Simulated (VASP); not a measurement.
Level of theory: PBE GGA, VASP's PBE PAW potentials (set 64) (plane waves; VASP 6.6.1).

Input for VASP

**POSCAR**
```
Ga33As32
1
   11.5222104216     0.0000000000     0.0000000000
    0.0000000000    11.5222104216     0.0000000000
    0.0000000000     0.0000000000    11.5222104216
Ga As
33 32
Direct
  0.4986540602   0.9975134563   0.9977764450
  0.7525904977   0.2513416049   0.9976850873
  0.7524734484   0.9974532381   0.2515038129
  0.9994791870   0.9996967578   0.9997039167
  0.2485797141   0.2484833209   0.9995975213
  0.5013585537   0.5011739386   0.9996089949
  0.7501668590   0.7502072429   0.9998659755
  0.2483744118   0.9987771730   0.2487094003
  0.5085997315   0.2400709391   0.2419665897
  0.7506444436   0.5012637457   0.2487949286
  0.5013258281   0.9986217135   0.5015798278
  0.7507980853   0.2485831125   0.5017098772
  0.7499838495   0.9998211058   0.7502204645
  0.9972312196   0.4985201807   0.9975788552
  0.2513784342   0.7526440994   0.9973277391
  0.9991986218   0.2483045367   0.2487432720
  0.2399853365   0.5094103499   0.2405794836
  0.5014971168   0.7507064769   0.2486952432
  0.9976470563   0.9976391120   0.4988292296
  0.2417308250   0.2409873061   0.5092299852
  0.5095911042   0.5094062445   0.5103479350
  0.7528293080   0.7527102699   0.4986828096
  0.2513044295   0.9975071965   0.7526992663
  0.5015733003   0.2484074146   0.7513875716
  0.7526151576   0.4986256970   0.7528070981
  0.9971346646   0.7526276475   0.2515048958
  0.9991193132   0.5012416432   0.5016812318
  0.2484622701   0.7507104629   0.5017017011
  0.9975258158   0.2512797869   0.7526944468
  0.2484288212   0.5013210225   0.7512962267
  0.4985510499   0.7526563032   0.7530276133
  0.9996757022   0.7502767135   0.7503193000
  0.3751986268   0.3768255356   0.3750218489
  0.6316915694   0.1183801577   0.1186442921
  0.8749869674   0.3749646859   0.1252963917
  0.8749508758   0.1250782682   0.3751529041
  0.1243524582   0.1242349892   0.1245042094
  0.3749192641   0.3748595597   0.1241275291
  0.6255596692   0.6254903027   0.1245437560
  0.8748466770   0.8750658803   0.1244238601
  0.3748587642   0.1230190289   0.3753385742
  0.6261888124   0.3749789362   0.3753094875
  0.8749597207   0.6247823616   0.3750823820
  0.6253062066   0.1244536408   0.6255383852
  0.8749742345   0.3749767457   0.6251379542
  0.8748632197   0.1244170085   0.8749560501
  0.1179132787   0.6321195623   0.1180127511
  0.3750064471   0.8749251399   0.1251882309
  0.1236671345   0.3749089258   0.3751415302
  0.3750245351   0.6263538195   0.3751668078
  0.6250121716   0.8748557356   0.3750313792
  0.1186345817   0.1186473933   0.6317376971
  0.3751618146   0.3751884455   0.6268839691
  0.6321468349   0.6322342529   0.6322268054
  0.8750568419   0.8752033029   0.6256395671
  0.3749777335   0.1250693680   0.8752173184
  0.6249653400   0.3750368739   0.8751948504
  0.8749592046   0.6256505074   0.8750538572
  0.1249699113   0.8748797769   0.3751430334
  0.1244272299   0.6254539741   0.6256876880
  0.3749039628   0.8748513724   0.6251476629
  0.1250264506   0.3749100940   0.8752641275
  0.3750325230   0.6247684718   0.8751944812
  0.6255738286   0.8751278168   0.8751641285
  0.1243198929   0.8750762531   0.8749767447
```

File KPOINTS:
```
K-points
0
Gamma
  1 1 1
```

### INCAR
```
SYSTEM = Ga33As32
PREC = Normal
ENCUT = 400
EDIFF = 1E-6
NELM = 100
ALGO = Fast
LREAL = Auto
LASPH = .TRUE.
ISMEAR = 0
SIGMA = 0.05
GGA = PE
LMAXMIX = 4
LWAVE = .TRUE.
LCHARG = .FALSE.
NELMIN = 4
ISYM = 0
NELECT = 257.0
ISPIN = 2
NUPDOWN = 1
MAGMOM = 65*0.0154
LORBIT = 11
LHYPERFINE = .TRUE.
```

POTCAR, in this order: Ga As (PBE.64 set). Program: vasp_gam. Read from the step before: WAVECAR.

Task: What will the output report for the number of irreducible k-points (NKPTS), largest plane-wave count, FFT grid (NGX, NGY, NGZ)?

Result: 
```yaml
number of irreducible k-points (NKPTS): 1
largest_plane_wave_count: 13913
FFT grid (NGX, NGY, NGZ): 56 × 56 × 56
```

The cell is a supercell with a defect, built from GaAs (zinc blende): Ga_i, charge +2.
